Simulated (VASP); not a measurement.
# ReP3 (Im-3m) in VASP: notebook, part 2 of 2

VASP 6.6.1. The steps go on from the part before.

### 3 Relaxation of cell and atoms, PBE

This run uses another cell than the first one, of 17.83 Å³/atom.

Input file INCAR:

```
ALGO = Normal ; EDIFF = 1E-7
EDIFFG = -0.04 ; ENCUT = 600
GGA = PE ; GGA_COMPAT = False
IBRION = 2 ; ISIF = 3
ISMEAR = 0 ; LASPH = True
LCHARG = False ; LREAL = False
LWAVE = False ; NELM = 120
NELMIN = 4 ; NSW = 90
PREC = Accurate ; SIGMA = 0.1
```

Input file KPOINTS:

```
k-points
0
Gamma
  6 6 6
```

Input file POSCAR:

```
ReP3
1.0
   -2.6123616300      2.6123616300      2.6123616300
    2.6123616300     -2.6123616300      2.6123616300
    2.6123616300      2.6123616300     -2.6123616300
Re P
1 3
Direct
    0.0000000000      0.0000000000      0.0000000000
    0.0000000000      0.5000000000      0.5000000000
    0.5000000000      0.0000000000      0.5000000000
    0.5000000000      0.5000000000      0.0000000000
```

Potentials or basis: VASP PAW PBE potentials, release 64 (Re, P).

Launch:

```bash
> cat potpaw_PBE.64/Re/POTCAR potpaw_PBE.64/P/POTCAR > POTCAR
> mpirun -np 1 vasp_std > vasp.out
```

OUTCAR:

```text
EDIFF = 1E-7
   EDIFFG = -0.04
   ENCUT = 600
   GGA = PE
   IBRION = 2
   ISIF = 3
   ISMEAR = 0
   LASPH = True
   LREAL = False
   NELM = 120
   NELMIN = 4
   NSW = 90
   PREC = Accurate

 ion  position               nearest neighbor table
   1  0.000  0.000  0.000-   2 2.61   3 2.61   4 2.61   2 2.61   3 2.61   4 2.61
   2  0.000  0.500  0.500-   1 2.61   3 2.61   4 2.61   1 2.61   4 2.61   3 2.61
   3  0.500  0.000  0.500-   1 2.61   2 2.61   4 2.61   4 2.61   1 2.61   2 2.61
   4  0.500  0.500  0.000-   1 2.61   2 2.61   3 2.61   3 2.61   2 2.61   1 2.61

  LATTYP: Found a body centered cubic cell.
 ALAT       =     5.2247232600

  Lattice vectors:

 A1 = (  -2.6123616300,   2.6123616300,   2.6123616300)
 A2 = (   2.6123616300,  -2.6123616300,   2.6123616300)
 A3 = (   2.6123616300,   2.6123616300,  -2.6123616300)

Analysis of symmetry for initial positions (statically):
=====================================================================
 Subroutine PRICEL returns:
[... 228 lines left out ...]
     13      11.6844      0.00000
     14      11.6844      0.00000
[... 344 lines left out ...]
--------------------------------------- Ionic step        4  -------------------------------------------

 number of electron      22.0000001 magnetization

 Free energy of the ion-electron system (eV)
  ---------------------------------------------------
  ext. energy  EPLUGINS =         0.00000000
  ---------------------------------------------------
  free energy    TOTEN  =       -27.22601057 eV

  energy without entropy =      -27.21069121  energy(sigma->0) =      -27.21835089

 E-fermi :   8.6633     XC(G=0): -11.8309

 val. band max:        8.5990474112   @ k =   0.1667   0.1667   0.0000
 cond. band min:       8.6700376537   @ k =  -0.3333   0.3333   0.1667
 fundamental gap:      0.0709902425
 Fermi energy:         8.6633157258

 k-point     1 :       0.0000    0.0000    0.0000
  band No.  band energies     occupation
      1      -6.5578      2.00000
      2       0.5305      2.00000
      3       0.5305      2.00000
      4       3.6275      2.00000
      5       3.6275      2.00000
      6       3.6275      2.00000
      7       6.0858      2.00000
      8       6.0858      2.00000
      9       6.0858      2.00000
     10       6.9865      2.00000
     11       6.9865      2.00000
     12       6.9865      2.00000
     13       9.1924      0.00000
     14       9.1924      0.00000
[... 300 lines left out ...]
  FREE ENERGIE OF THE ION-ELECTRON SYSTEM (eV)
  ---------------------------------------------------
  free  energy   TOTEN  =       -27.2260105658 eV

  energy  without entropy=      -27.2106912140  energy(sigma->0) =      -27.21835089

 reached required accuracy - stopping structural energy minimisation
```

OSZICAR:

```text
N       E                     dE             d eps       ncg     rms          rms(c)
DAV:   1     0.743240174733E+02    0.74324E+02   -0.10797E+04   720   0.156E+03
DAV:   2    -0.223620315545E+02   -0.96686E+02   -0.94752E+02   818   0.246E+02
DAV:   3    -0.275833999939E+02   -0.52214E+01   -0.51505E+01   777   0.637E+01
[... 43 lines left out ...]
DAV:   4    -0.272260075886E+02    0.11512E-03   -0.46145E-04   921   0.494E-01    0.343E-02
DAV:   5    -0.272260091102E+02   -0.15216E-05   -0.66861E-06   722   0.200E-02    0.162E-02
DAV:   6    -0.272260102910E+02   -0.11808E-05   -0.34515E-06   660   0.117E-02    0.295E-03
DAV:   7    -0.272260105575E+02   -0.26652E-06   -0.12896E-07   397   0.797E-03    0.105E-03
DAV:   8    -0.272260105658E+02   -0.83019E-08   -0.24566E-08   310   0.336E-03
   4 F= -.27226011E+02 E0= -.27218351E+02  d E =-.905554E+00
```

CONTCAR:

```text
ReP3
   1.00000000000000
    -2.4576817045121095    2.4576817045121095    2.4576817045121095
     2.4576817045121095   -2.4576817045121095    2.4576817045121095
     2.4576817045121095    2.4576817045121095   -2.4576817045121095
  Re              P
     1     3
Direct
     1.0000000000000000    1.0000000000000000    0.0000000000000000
     0.0000000000000000    0.5000000000000000    0.5000000000000000
     0.5000000000000000    0.0000000000000000    0.5000000000000000
     0.5000000000000000    0.5000000000000000    0.0000000000000000

  0.00000000E+00  0.00000000E+00  0.00000000E+00
  0.00000000E+00  0.00000000E+00  0.00000000E+00
  0.00000000E+00  0.00000000E+00  0.00000000E+00
  0.00000000E+00  0.00000000E+00  0.00000000E+00
```

Wall time 78 s (1 thread of Intel Xeon 8481C, shared host); peak memory 0.22 GiB.

Results:

| Property | Result |
| --- | --- |
| Free energy | -27.2260 eV |
| Relaxed volume | 14.84 Å³/atom |
| Relaxed cell | a = 4.257 Å, b = 4.257 Å, c = 4.257 Å, α = 109.47°, β = 109.47°, γ = 109.47° |
| Space group after relaxing (to 0.1 Å) | Im-3m (No. 229) |
| Energy gained by relaxing | 226.4 meV/atom |
| Ionic steps | 4 |
| Pressure after relaxing | -0.2 GPa |
| Band gap on the k mesh | zero (bands 11 and 12 overlap by 2.34 eV) |

Step by step:
| step | energy change (eV) | largest force (eV/Å) | pressure (GPa) | volume (Å³) |
| --- | --- | --- | --- | --- |
| 1 | 0.0000 | 0.0000 | -20.38 | 71.31 |
| 2 | 0.0500 | 0.0000 | 39.75 | 50.37 |
| 3 | -0.9047 | 0.0000 | -0.91 | 59.64 |
| 4 | -0.9056 | 0.0000 | -0.19 | 59.38 |

Final structure:
```cif
data_structure
_symmetry_space_group_name_H-M 'P 1'
_symmetry_Int_Tables_number 1
_cell_length_a 4.2568
_cell_length_b 4.2568
_cell_length_c 4.2568
_cell_angle_alpha 109.471
_cell_angle_beta 109.471
_cell_angle_gamma 109.471
_cell_volume 59.38
loop_
_atom_site_label
_atom_site_type_symbol
_atom_site_fract_x
_atom_site_fract_y
_atom_site_fract_z
_atom_site_occupancy
Re1 Re 0.00000 0.00000 0.00000 1
P1 P 0.00000 0.50000 0.50000 1
P2 P 0.50000 0.00000 0.50000 1
P3 P 0.50000 0.50000 0.00000 1
```

Caveat: the volume moved by over 15 % at a fixed basis, so the end points are rough; spin-orbit coupling is left out, which moves the levels of the heavy elements.

The gap in the log of VASP goes by the Fermi energy; the results here count the filled bands.